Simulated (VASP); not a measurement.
Input:

```xyz
2
Lattice="0.0000 1.9992 1.9992 1.9992 0.0000 1.9992 1.9992 1.9992 0.0000" Properties=species:S:1:pos:R:3 pbc="T T T"
Li     0.0000     0.0000     0.0000
H      1.9992     1.9992     1.9992
```

These are PBE GGA, VASP's PBE PAW potentials (set 64) (plane waves; VASP) values and carry that method's errors. Run with 600 eV cut-off, 10×10×10 Γ-centred mesh, Gaussian smearing of 0.050 eV, potentials Li_sv H.

Stress in GPa, positive for a compressed cell; the cube axes lie along x, y and z, and the ions stay on their sites.

| strain | σxx | σyy | σzz |
|---|---|---|---|
| none | 0.01 | 0.01 | 0.01 |
| εyy = -0.5 %, εzz = -0.5 % | 0.13 | 0.51 | 0.51 |
| εyy = +1.5 %, εzz = +1.5 % | -0.37 | -1.34 | -1.34 |

Problem. Fit C11 and C12 to these rows, and predict the stress for εzz = -4.0 %.

Solution. Least squares on Δσ_i = −C11 ε_i − C12 (ε_j + ε_k) over all components shown gives C11 = 78 GPa and C12 = 13 GPa, and so σxx, σyy, σzz = 0.51, 0.51, 3.15 GPa. The run gave 0.55, 0.55, 4.08 GPa; the difference holds the non-linear terms and numerical noise.

Left out are shears, moved atoms, failed runs and, from the fit, strains over 2.5 %.

The compound is LiH in the rock salt structure.
